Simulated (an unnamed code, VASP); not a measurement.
## One calculation of Zr2BiSe2, two programs

```
CELL_PARAMETERS angstrom
0.00000 4.16917 0.00000
4.16917 0.00000 0.00000
2.08458 2.08458 -6.96737
ATOMIC_POSITIONS crystal
Bi 0.00000 0.00000 0.00000
Se 0.25000 0.75000 0.50000
Se 0.75000 0.25000 0.50000
Zr 0.34400 0.34400 0.31200
Zr 0.65600 0.65600 0.68800
```

Alike in both runs: task single point; functional PBE; k mesh 9 × 9 × 9; occupations fermi-dirac, width 0.0304 eV; no spin polarisation.

```csv
,VASP,unnamed code
version,VASP 6.6.1,unnamed code
potentials or method,"VASP PAW PBE potentials, release 64 (Bi_d, Se, Zr_sv)",PAW plane waves
plane-wave cutoff (eV),520,420
valence electrons in the cell,51,71
```

```csv
,VASP,unnamed code,unnamed code less VASP
pressure (GPa),18.6,18.4,-0.24
largest component of the traceless stress (GPa),9.05,9.01,-0.044
rms of the force components (eV/Å),2.134,2.118,-0.0159
```

Atom by atom the forces differ by 0.016 eV/Å (rms over components). The functional is the same, so the differences come from potentials, cutoffs and numerics. The two sets of potentials don't hold the same shells in valence.

Caveats: so large a pressure means that the cell lies far from this level's equilibrium, or that cutoff or potentials fall short (VASP); forces of over 1 eV/Å show positions far from the minimum, so gaps and moduli don't describe the material at rest.
